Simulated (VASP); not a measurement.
Computed with PBE GGA, VASP's PBE PAW potentials (set 64) (plane waves; VASP).

The input files of a VASP run:

**KPOINTS**
```
K-points
0
Gamma
3 3 3
0 0 0
```

**INCAR**
```
SYSTEM = RuS2
PREC = Accurate
ENCUT = 300
EDIFF = 1E-6
NELM = 100
ALGO = Normal
LREAL = .FALSE.
LASPH = .TRUE.
ISMEAR = 0
SIGMA = 0.01
GGA = PE
LMAXMIX = 4
LWAVE = .FALSE.
LCHARG = .FALSE.
ISIF = 2
```

POSCAR:
```
RuS2
1
    5.6306100000     0.0000000000     0.0000000000
    0.0000000000     5.6306100000     0.0000000000
    0.0000000000     0.0000000000     5.6306100000
Ru S
4 8
Direct
  0.0128820000   0.4899330000   0.5030850000
  0.5112080000   0.5102720000   0.0029910000
  0.4947360000  -0.0097260000   0.5094320000
  0.0052260000   0.0055360000   0.0099960000
  0.3770190000   0.0985220000   0.9021070000
  0.6085310000   0.8935860000   0.0995290000
  0.1187910000   0.9015450000   0.3888410000
  0.9061880000   0.1153920000   0.6121050000
  0.8641570000   0.3871990000   0.1101310000
  0.1127020000   0.5939750000   0.8735020000
  0.6116690000   0.6353040000   0.6007080000
  0.3768920000   0.3784620000   0.3875710000
```

POTCAR, in this order: Ru_pv S (PBE.64 set). Program: vasp_std.

The run wrote:

OSZICAR:
```
       N       E                     dE             d eps       ncg     rms          rms(c)
DAV:   1     0.718679309407E+03    0.71868E+03   -0.42749E+04  2008   0.108E+03
DAV:   2    -0.257611917618E+02   -0.74444E+03   -0.72153E+03  2002   0.340E+02
DAV:   3    -0.757221073007E+02   -0.49961E+02   -0.49081E+02  2094   0.823E+01
DAV:   4    -0.771283564839E+02   -0.14062E+01   -0.13959E+01  2216   0.136E+01
DAV:   5    -0.771584525489E+02   -0.30096E-01   -0.30077E-01  2098   0.195E+00    0.404E+01
DAV:   6    -0.760012497065E+02    0.11572E+01   -0.14037E+01  2022   0.190E+01    0.178E+01
DAV:   7    -0.756408981677E+02    0.36035E+00   -0.72301E+00  1978   0.146E+01    0.143E+01
DAV:   8    -0.752905677876E+02    0.35033E+00   -0.13991E+00  1868   0.670E+00    0.111E+00
DAV:   9    -0.752836293627E+02    0.69384E-02   -0.16138E-01  2130   0.202E+00    0.617E-01
DAV:  10    -0.752815619969E+02    0.20674E-02   -0.20848E-02  2084   0.830E-01    0.347E-01
DAV:  11    -0.752816790129E+02   -0.11702E-03   -0.35598E-03  2022   0.299E-01    0.142E-01
DAV:  12    -0.752817864779E+02   -0.10747E-03   -0.73075E-04  2104   0.162E-01    0.728E-02
DAV:  13    -0.752817557528E+02    0.30725E-04   -0.25747E-04  2128   0.107E-01    0.349E-02
DAV:  14    -0.752817698383E+02   -0.14085E-04   -0.21892E-05  1988   0.225E-02    0.168E-02
DAV:  15    -0.752817719163E+02   -0.20780E-05   -0.66524E-06  1872   0.139E-02    0.672E-03
DAV:  16    -0.752817717545E+02    0.16185E-06   -0.18510E-06  1288   0.914E-03
   1 F= -.75281772E+02 E0= -.75281772E+02  d E =-.162484E-62
```

File OUTCAR:
```
------------------------ aborting loop because EDIFF is reached ----------------------------------------
  FORCE on cell =-STRESS in cart. coord.  units (eV):
  Direction    XX          YY          ZZ          XY          YZ          ZX
  --------------------------------------------------------------------------------------
  Total        6.5351321      5.1753507      2.3975553     -1.7971170     -1.2876015      1.6451073
  in kB       58.6541320     46.4498185     21.5185435    -16.1294882    -11.5564838     14.7651706
  external PRESSURE =      42.2074980 kB  Pullay stress =       0.0000000 kB
  volume of cell :      178.51
      direct lattice vectors                 reciprocal lattice vectors
     5.630610000  0.000000000  0.000000000     0.177600651  0.000000000  0.000000000
     0.000000000  5.630610000  0.000000000     0.000000000  0.177600651  0.000000000
     0.000000000  0.000000000  5.630610000     0.000000000  0.000000000  0.177600651
 POSITION                                       TOTAL-FORCE (eV/Angst)
 -----------------------------------------------------------------------------------
      0.07253      2.75862      2.83268        -1.818527      1.546051     -1.352797
      2.87841      2.87314      0.01684        -2.079829     -1.191211     -0.896926
      2.78567      5.57585      2.86841         0.704361      2.301166     -1.360454
      0.02943      0.03117      0.05628        -1.273578     -0.720752     -1.205496
      2.12285      0.55474      5.07941         0.804259      1.438592     -1.111399
      3.42640      5.03143      0.56041         0.696494     -0.737832      1.654414
      0.66887      5.07625      2.18941        -0.178835     -1.667478      0.023728
      5.10239      0.64973      3.44652        -1.327249     -0.205077      0.736321
      4.86573      2.18017      0.62010         2.365493     -0.018476      0.517065
      0.63458      3.34444      4.91835         0.436127      1.228782      1.487105
      3.44407      3.57715      3.38235         0.534826     -2.610840      1.394402
      2.12213      2.13097      2.18226         1.136458      0.637075      0.114036
 -----------------------------------------------------------------------------------
    total drift:                                0.000737     -0.000480     -0.000194
  FREE ENERGIE OF THE ION-ELECTRON SYSTEM (eV)
  ---------------------------------------------------
  free  energy   TOTEN  =       -75.2817717545 eV

  energy  without entropy=      -75.2817717545  energy(sigma->0) =      -75.28177175
```
(Selected blocks of OUTCAR.)

At this cut-off the stress carries a Pulay error, which pulls relaxed volumes low.

The structure comes from a computed database's RuS2 entry; how it stands against other phases isn't given here. The cell was not relaxed at this level.
